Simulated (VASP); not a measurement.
OSZICAR of a VASP run on GaP (relaxed from the zinc blende structure, space group F-43m):

OSZICAR:
```
       N       E                     dE             d eps       ncg     rms          rms(c)
DAV:   1     0.777096537771E+02    0.77710E+02   -0.90848E+03   942   0.207E+03
DAV:   2    -0.439139085002E+01   -0.82101E+02   -0.79166E+02   980   0.334E+02
DAV:   3    -0.987217918681E+01   -0.54808E+01   -0.54241E+01  1140   0.732E+01
DAV:   4    -0.996287389006E+01   -0.90695E-01   -0.90587E-01  1111   0.997E+00
DAV:   5    -0.996468944221E+01   -0.18156E-02   -0.18154E-02  1135   0.119E+00    0.511E+00
DAV:   6    -0.965743385471E+01    0.30726E+00   -0.47807E-01  1430   0.177E+01    0.329E+00
DAV:   7    -0.959577795560E+01    0.61656E-01   -0.15446E-01  1302   0.377E+00    0.120E+00
DAV:   8    -0.959256190196E+01    0.32161E-02   -0.16492E-02  1090   0.207E+00    0.303E-01
DAV:   9    -0.959264093095E+01   -0.79029E-04   -0.13851E-03  1215   0.678E-01    0.680E-02
DAV:  10    -0.959263149001E+01    0.94409E-05   -0.92186E-05  1241   0.102E-01    0.209E-02
DAV:  11    -0.959264988859E+01   -0.18399E-04   -0.20675E-05  1010   0.588E-02    0.537E-03
DAV:  12    -0.959264981816E+01    0.70423E-07   -0.13969E-06   823   0.224E-02
   1 F= -.53380018E+01 E0= -.53380018E+01  d E =-.533800E+01
```

Question: Which electronic solver shows in the log?

Answer: It is blocked Davidson (ALGO = Normal, or the opening steps of other solvers). The INCAR had ALGO = Normal.

Question: Can the final energy be trusted as converged?

Answer: The calculation finished and met its thresholds. It stopped with EDIFF = 1E-6, NELM = 100, NSW = 40 and EDIFFG = -0.02 after 1 ionic step (PBEsol GGA, plane waves, VASP's PBE PAW potentials (set 64)).

The structure was generated: GaP was put into the zinc blende type (F-43m), its known phase at ambient pressure. This run is under an external pressure of 20 GPa (PSTRESS = 200), so F and E0 in the last line are enthalpies: they include the pV term, while the energy itself is -9.5926 eV.
